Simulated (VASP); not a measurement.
Computed with PBEsol GGA, VASP's PBE PAW potentials (set 64) (plane waves; VASP).

Input for VASP

KPOINTS:
```
Automatic mesh
0
Gamma
7 7 4
0 0 0
```

File POSCAR:
```
CoBr2
1
    3.7431900000     0.0000000000     0.0000000000
   -1.8715950000     3.2416980000     0.0000000000
    0.0000000000     0.0000000000     6.4128300000
Co Br
1 2
Direct
  0.0000000000   0.0000000000   0.0000000000
  0.3333330000   0.6666670000   0.2219600000
  0.6666670000   0.3333330000   0.7780400000
```

### INCAR
```
ALGO = Normal
EDIFF = 1E-6
ENCUT = 300
GGA = PS
ISIF = 2
ISMEAR = 0
ISPIN = 2
LASPH = .TRUE.
LCHARG = .FALSE.
LMAXMIX = 4
LORBIT = 11
LREAL = .FALSE.
LWAVE = .FALSE.
NELM = 100
PREC = Accurate
SIGMA = 0.05
SYSTEM = CoBr2
```

POTCAR, in this order: Co Br (PBE.64 set). Program: vasp_std. The INCAR's line for the spin-polarised start is left out here.

The run wrote:

OSZICAR:
```
       N       E                     dE             d eps       ncg     rms          rms(c)
DAV:   1     0.120135162089E+03    0.12014E+03   -0.73076E+03  1920   0.790E+02
DAV:   2    -0.267686665482E+01   -0.12281E+03   -0.11792E+03  2097   0.211E+02
DAV:   3    -0.132140559348E+02   -0.10537E+02   -0.10427E+02  2512   0.690E+01
DAV:   4    -0.133721360494E+02   -0.15808E+00   -0.15796E+00  2340   0.979E+00
DAV:   5    -0.133756713934E+02   -0.35353E-02   -0.35346E-02  2715   0.132E+00    0.114E+01
DAV:   6    -0.139598130033E+02   -0.58414E+00   -0.19986E+01  2181   0.674E+01    0.204E+01
DAV:   7    -0.120674866823E+02    0.18923E+01   -0.68573E+00  2223   0.614E+01    0.652E+00
DAV:   8    -0.121828314980E+02   -0.11534E+00   -0.97115E-01  2036   0.772E+00    0.354E+00
DAV:   9    -0.121041409689E+02    0.78691E-01   -0.49641E-01  2605   0.979E+00    0.180E+00
DAV:  10    -0.121230386791E+02   -0.18898E-01   -0.21320E-01  2322   0.274E+00    0.941E-01
DAV:  11    -0.121191047007E+02    0.39340E-02   -0.79461E-03  2549   0.145E+00    0.475E-01
DAV:  12    -0.121187092030E+02    0.39550E-03   -0.22230E-02  2546   0.952E-01    0.271E-01
DAV:  13    -0.121197178061E+02   -0.10086E-02   -0.10371E-03  2264   0.550E-01    0.124E-01
DAV:  14    -0.121197865983E+02   -0.68792E-04   -0.54490E-04  2572   0.180E-01    0.647E-02
DAV:  15    -0.121198180956E+02   -0.31497E-04   -0.14576E-04  2385   0.117E-01    0.368E-02
DAV:  16    -0.121198181526E+02   -0.57006E-07   -0.55215E-05  2701   0.116E-01    0.888E-03
DAV:  17    -0.121198231107E+02   -0.49582E-05   -0.86338E-06  1996   0.220E-02    0.411E-03
DAV:  18    -0.121198234053E+02   -0.29453E-06   -0.27157E-07  1481   0.743E-03
   1 F= -.12119823E+02 E0= -.12119284E+02  d E =-.107839E-02  mag=     2.9998
```

**OUTCAR**
```
------------------------ aborting loop because EDIFF is reached ----------------------------------------
  FORCE on cell =-STRESS in cart. coord.  units (eV):
  Direction    XX          YY          ZZ          XY          YZ          ZX
  --------------------------------------------------------------------------------------
  Total       -1.5939874     -1.5939878     -1.0140067     -0.0000000      0.0000000      0.0000000
  in kB      -32.8194512    -32.8194587    -20.8779210     -0.0000000      0.0000000      0.0000000
  external PRESSURE =     -28.8389436 kB  Pullay stress =       0.0000000 kB
  volume of cell :       77.82
      direct lattice vectors                 reciprocal lattice vectors
     3.743190000  0.000000000  0.000000000     0.267151814  0.154240154  0.000000000
    -1.871595000  3.241698000  0.000000000     0.000000000  0.308480309  0.000000000
     0.000000000  0.000000000  6.412830000     0.000000000  0.000000000  0.155937394
 POSITION                                       TOTAL-FORCE (eV/Angst)
 -----------------------------------------------------------------------------------
      0.00000      0.00000      0.00000         0.000000      0.000000      0.000000
     -0.00000      2.16113      1.42339        -0.000000     -0.000000     -0.328096
      1.87160      1.08056      4.98944         0.000000      0.000000      0.328096
 -----------------------------------------------------------------------------------
    total drift:                                0.000000      0.000000      0.000000
  FREE ENERGIE OF THE ION-ELECTRON SYSTEM (eV)
  ---------------------------------------------------
  free  energy   TOTEN  =       -12.1198234053 eV

  energy  without entropy=      -12.1187450127  energy(sigma->0) =      -12.11928421

 total charge

# of ion       s       p       d       tot
------------------------------------------
    1        0.299   0.300   7.102   7.701
    2        1.607   3.189   0.026   4.821
    3        1.607   3.189   0.026   4.821
--------------------------------------------------
tot          3.513   6.677   7.153  17.343

 magnetization (x)

# of ion       s       p       d       tot
------------------------------------------
    1        0.012   0.009   2.419   2.441
    2        0.011   0.181   0.002   0.193
    3        0.011   0.181   0.002   0.193
--------------------------------------------------
tot          0.034   0.371   2.423   2.827
```
(Selected blocks of OUTCAR.)

OUTCAR:
```
 val. band max:        1.8738324118   @ k =   0.2857   0.2857   0.0000

 cond. band min:       1.9920413586   @ k =   0.2857   0.2857   0.0000


 Fermi energy:         1.9380994531

 spin component 1

 k-point     1 :       0.0000    0.0000    0.0000
  band No.  band energies     occupation
      1     -13.5537      1.00000
      2     -12.7654      1.00000
      3      -3.2849      1.00000
      4      -2.0510      1.00000
      5      -2.0510      1.00000
      6      -0.7716      1.00000
      7      -0.2103      1.00000
      8      -0.2103      1.00000
      9       0.5192      1.00000
     10       0.5192      1.00000
     11       0.5259      1.00000
     12       1.7226      1.00000
     13       1.7226      1.00000
     14       5.1370      0.00000
     15       6.7569      0.00000
     16       9.8120      0.00000
     17       9.8120      0.00000

 k-point     2 :       0.1429    0.0000    0.0000
  band No.  band energies     occupation
      1     -13.4377      1.00000
      2     -12.7230      1.00000
      3      -3.1136      1.00000
      4      -2.1740      1.00000
      5      -2.0216      1.00000
      6      -1.0565      1.00000
      7      -0.5346      1.00000
      8      -0.4062      1.00000
      9       0.2206      1.00000
     10       0.5037      1.00000
     11       0.5405      1.00000
     12       1.2796      1.00000
     13       1.6413      1.00000
     14       6.0199      0.00000
     15       7.5821      0.00000
     16       8.8157      0.00000
     17      10.2387      0.00000

 k-point     3 :       0.2857    0.0000    0.0000
  band No.  band energies     occupation
      1     -13.1455      1.00000
      2     -12.6381      1.00000
      3      -2.8168      1.00000
      4      -2.3969      1.00000
      5      -2.0503      1.00000
      6      -1.9631      1.00000
      7      -0.7480      1.00000
      8      -0.6823      1.00000
      9      -0.2872      1.00000
...
```

At this cut-off the stress carries a Pulay error, which pulls relaxed volumes low. The run has a spin-polarised start. Other spin orders were not tried in this run.

The structure comes from a computed database's CoBr2 entry (P-3m1); how it stands against other phases isn't given here. The cell was not relaxed at this level.
